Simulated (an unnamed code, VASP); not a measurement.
# PtSeS (1T-PtSSe, 1 layer): VASP beside the unnamed code, part 2 of 2

Aim: how closely do two programs agree when they are given the same cell, functional and k mesh? Of the first pair: The structure shown is the start of the unnamed-code relaxation below; VASP solves that cell, so the two are compared at the walk's first step.

VASP 6.6.1 and the unnamed code.

So far: Set-up; the unnamed code: relaxation, PBE; VASP: single point, PBE, start cell, pair 1.

**3. VASP: single point, PBE, start cell, pair 1 (continued)**

Level of this step: PBE; plane waves and PAW (Se, Pt, S) (VASP).

Numbers of over 12 decimals in the logs are rounded to 6 here.

OUTCAR, selected parts (step 3):

```text
ion  position               nearest neighbor table
   1  0.667  0.333  0.438-   2 2.44   2 2.44   2 2.44
   2  0.000  0.000  0.510-   3 2.29   3 2.29   3 2.29   1 2.44   1 2.44   1 2.44
   3  0.333  0.667  0.562-   2 2.29   2 2.29   2 2.29

  LATTYP: Found a hexagonal cell.
 ALAT       =     3.6600000000
 C/A-ratio  =     4.6782535519

 Subroutine GETGRP returns: Found  6 space group operations
 (whereof  6 operations were pure point group operations)

The static configuration has the point symmetry C_3v.

 Found     19 irreducible k-points:

   k-points           NKPTS =     19   k-points in BZ     NKDIM =     19   number of bands    NBANDS=     17

   dimension x,y,z NGX =    24 NGY =   24 NGZ =  112
   dimension x,y,z NGXF=    48 NGYF=   48 NGZF=  224

   ENCUT  =  400.0 eV  29.40 Ry    5.42 a.u.   5.97  5.97 27.92*2*pi/ulx,y,z

   NELECT =      22.0000    total number of electrons

 k-points in reciprocal lattice and weights: Automatic mesh
   0.00000000  0.00000000  0.00000000       0.007
   0.08333333  0.00000000  0.00000000       0.042
   0.16666667  0.00000000  0.00000000       0.042
   0.25000000 -0.00000000  0.00000000       0.042
   0.33333333  0.00000000  0.00000000       0.042
   0.41666667 -0.00000000  0.00000000       0.042
   0.50000000 -0.00000000  0.00000000       0.021
   0.08333333  0.08333333  0.00000000       0.042
   0.16666667  0.08333333  0.00000000       0.083
[...]
0.33333333  0.25000000  0.00000000       0.083
   0.33333333  0.33333333  0.00000000       0.014

 dipolmoment           0.000000      0.000000      0.050962 electrons x Angstroem

 average (electrostatic) potential at core
       1 -60.7590       2 -77.0604       3 -93.9822

 E-fermi :  -1.4795

 k-point     1 :       0.0000    0.0000    0.0000
  band No.  band energies     occupation
    ...
      7      -5.9517      2.00000
      8      -3.6366      2.00000
      9      -2.9003      2.00000
     10      -2.9003      2.00000
     11      -2.8526      2.00000
     12       1.0203      0.00000
     13       1.0203      0.00000
     14       2.1931      0.00000
     15       3.0408      0.00000
     16       3.3951      0.00000
    ...

 k-point     2 :       0.0833    0.0000    0.0000
  band No.  band energies     occupation
    ...
      7      -6.0215      2.00000
      8      -3.8355      2.00000
      9      -3.2248      2.00000
     10      -2.9091      2.00000
     11      -2.4621      2.00000
     12       0.5031      0.00000
     13       0.8579      0.00000
     14       2.3920      0.00000
     15       3.2439      0.00000
     16       3.6098      0.00000
    ...

 k-point     3 :       0.1667    0.0000    0.0000
  band No.  band energies     occupation
    ...
      7      -6.1816      2.00000
      8      -4.4657      2.00000
      9      -3.1230      2.00000
     10      -3.0319      2.00000
     11      -2.2428      2.00000
     12      -0.4109      0.00000
     13       0.5887      0.00000
     14       2.8104      0.00000
     15       3.5797      0.00000
     16       3.8372      0.00000
    ...

  Total        6.5232194      6.5232195      5.3239535      0.0000000      0.0000000     -0.0000000
  in kB       52.6156475     52.6156482     42.9424867      0.0000000      0.0000000     -0.0000000
  external PRESSURE =      49.3912608 kB  Pullay stress =       0.0000000 kB

  energy-cutoff  :      400.00
  volume of cell :      198.64
      direct lattice vectors                 reciprocal lattice vectors
     3.660000000  0.000000000  0.000000000     0.273224044  0.157745974  0.000000000
    -1.830000000  3.169653000  0.000000000     0.000000000  0.315491948  0.000000000
     0.000000000  0.000000000 17.122408000     0.000000000  0.000000000  0.058403000

 POSITION                                       TOTAL-FORCE (eV/Angst)
 -----------------------------------------------------------------------------------
      1.83000      1.05655      7.50000        -0.000000      0.000000     -1.740360
      0.00000      0.00000      8.72798         0.000000      0.000000     -1.849421
     -0.00000      2.11310      9.62241         0.000000     -0.000000      3.589781
 -----------------------------------------------------------------------------------
    total drift:                               -0.000000     -0.000000      0.000308

  FREE ENERGIE OF THE ION-ELECTRON SYSTEM (eV)
  ---------------------------------------------------
  free  energy   TOTEN  =       -14.1858742441 eV

  energy  without entropy=      -14.1858709120  energy(sigma->0) =      -14.18587258

 vacuum level on the upper side and lower side of the slab         3.825         3.028

 total charge
# of ion       s       p       d       tot
------------------------------------------
    1        1.485   2.302   0.074   3.861
    2        0.741   0.891   8.091   9.723
    3        1.348   2.341   0.000   3.689
--------------------------------------------------
tot          3.574   5.534   8.165  17.273

[... 3 further parts left out ...]
```

**4. Side by side**

Known differences besides the potentials themselves: the data sets hold 40 valence electrons in the unnamed code (on its default PAW (the set named soft_2) files) and 22 in VASP; the cutoff is 420 eV in the unnamed code and 400 eV in VASP. Total energies have different zeros and are not compared.

Forces (eV/Å; atoms numbered as in POSCAR):

```
atom       unnamed x, y, z          VASP x, y, z
 Se1  0.000, 0.000, -1.741  0.000, 0.000, -1.740
 Pt2  0.000, 0.000, -1.876  0.000, 0.000, -1.849
  S3   0.000, 0.000, 3.617   0.000, 0.000, 3.590
```

The forces differ by 13 meV/Å r.m.s., which is 0.9 % of the r.m.s. force of 1.466 eV/Å (both taken over all components). Where the cell holds vacuum, a pressure given here is an average over it and none of the material.

**5. The unnamed code: relaxation, PBE**

This run makes the geometry at which the two programs are then compared.

The structure compared here is the end of the unnamed-code relaxation.

This is the run of step 2 again, met here at its other cell.

**6. VASP: single point, PBE, cell relaxed in part, pair 2**

The same cell, functional, mesh and smearing now go to VASP, with its own data sets.

File INCAR:

```
SYSTEM = PtSeS
PREC = Accurate
ENCUT = 500
EDIFF = 1E-06
NELM = 120
ISMEAR = -1
SIGMA = 0.05
LREAL = .FALSE.
ALGO = Normal
GGA = PE
NBANDS = 17
LASPH = .TRUE.
LORBIT = 11
LWAVE = .FALSE.
LCHARG = .FALSE.
ISIF = 2
LDIPOL = .TRUE.
IDIPOL = 3
DIPOL = 0.5 0.5 0.503
LVHAR = .TRUE.
GGA_COMPAT = .FALSE.
EFERMI = MIDGAP
NELMDL = -8
```

File POSCAR:

```
PtSeS
1.0
    3.6604679785      0.0000000000      0.0000000000
   -1.8302339893      3.1700582592      0.0000000000
    0.0000000000      0.0000000000     17.1224076469
Se Pt S
1 1 1
Direct
    0.6666666667      0.3333333333      0.4277818848
    0.0000000000      0.0000000000      0.5057892870
    0.3333333333      0.6666666667      0.5761690841
```

File KPOINTS:

```
Automatic mesh
0
Gamma
12 12 1
0 0 0
```

Potentials, in the order of the species: Se, Pt and S (PBE family, release 64).

Command:

```sh
mpirun -np 1 vasp_std
```

What it wrote:

```text
[... set-up lines as in an earlier step ...]
 entering main loop
       N       E                     dE             d eps       ncg     rms          rms(c)
DAV:   1     0.156884336931E+03    0.15688E+03   -0.80207E+03   646   0.960E+02
DAV:   2    -0.151583563433E+01   -0.15840E+03   -0.14993E+03   902   0.182E+02
DAV:   3    -0.156646151914E+02   -0.14149E+02   -0.14030E+02   789   0.649E+01
DAV:   4    -0.159497345590E+02   -0.28512E+00   -0.28470E+00   865   0.103E+01
[...]
DAV:  22    -0.148228419386E+02   -0.54653E-05   -0.32494E-07   599   0.178E-03    0.509E-04
DAV:  23    -0.148228434921E+02   -0.15535E-05   -0.52163E-08   688   0.907E-04    0.237E-04
DAV:  24    -0.148228444594E+02   -0.96726E-06   -0.41059E-08   656   0.663E-04
   1 F= -.14822844E+02 E0= -.14822844E+02  d E =-.923837E-07
```

Parts of OUTCAR (step 6):

```text
  Total       -0.0936636     -0.0936636     -0.0613872      0.0000000      0.0000000      0.0000000
  in kB       -0.7552880     -0.7552880     -0.4950164      0.0000000      0.0000000      0.0000000
  external PRESSURE =      -0.6685308 kB  Pullay stress =       0.0000000 kB

 POSITION                                       TOTAL-FORCE (eV/Angst)
 -----------------------------------------------------------------------------------
      1.83023      1.05669      7.32466        -0.000000      0.000000      0.003939
      0.00000      0.00000      8.66033        -0.000000      0.000000      0.026506
     -0.00000      2.11337      9.86540         0.000000     -0.000000     -0.030445
 -----------------------------------------------------------------------------------
    total drift:                               -0.000000     -0.000000      0.000086

  FREE ENERGIE OF THE ION-ELECTRON SYSTEM (eV)
  ---------------------------------------------------
  free  energy   TOTEN  =       -14.8228444594 eV

  energy  without entropy=      -14.8228443670  energy(sigma->0) =      -14.82284441

[... 1 part as in an earlier step ...]

[... 2 further parts left out ...]
[key lines of the parts left out:]
E-fermi :  -1.8075
```

**7. Side by side**

What differs besides the data sets and the points named for the pairs above, as far as they apply: the data sets hold 40 valence electrons in the unnamed code (on its default PAW (the set named soft_2) files) and 22 in VASP; the cutoff is 420 eV in the unnamed code and 500 eV in VASP; the unnamed code's pressure holds a Pulay correction, VASP's none. Total energies have different zeros and are not compared.

Both answers:

```
              quantity  unnamed  VASP  difference
        pressure (GPa)    0.00  -0.07       +0.07
gap on the k mesh (eV)   1.522  1.521       0.000
```

The largest component of a force difference here is 31 meV/Å. A gap on the mesh is an upper bound, since the band edges may lie between its points; neither run holds spin-orbit coupling, which can move the band edges of a compound of Pt. Where the cell holds vacuum, a pressure given here is an average over it and none of the material.

**8. Results**

| Item | Value |
| --- | --- |
| r.m.s. force difference (single point, PBE, start cell, pair 1) | 0.86 % of the r.m.s. force |
| r.m.s. force difference (single point, PBE, cell relaxed in part, pair 2) | 14 meV/Å |

What this shows: The r.m.s. force difference is 14 meV/Å (single point, PBE, cell relaxed in part, pair 2), beyond the 12 meV/Å picked in this series as the mark of a large difference. The data sets hold unlike numbers of valence electrons (40 in the unnamed code and 22 in VASP), so part of the differences may come from the potentials. What causes the difference of the single point, PBE, cell relaxed in part, pair 2 pair stays open here. Such differences can come from data sets, numerical settings and the points named under the comparisons, not from the functional's error against experiment.

[Lines on the potential files, build, host, timing and source positions are cut from VASP's logs without a mark.]

[Logs are printed without paths, hosts, clocks, repeated set-up lines and the standing remarks that a program may print on its own settings, such as how far it seeks lower states.]

[Hosts, paths, dates, database ids (printed as entryN), source tags and the programs' standing remarks are cut or masked in the printed files.]

[VASP runs that did not converge can be left out without a line of their own.]
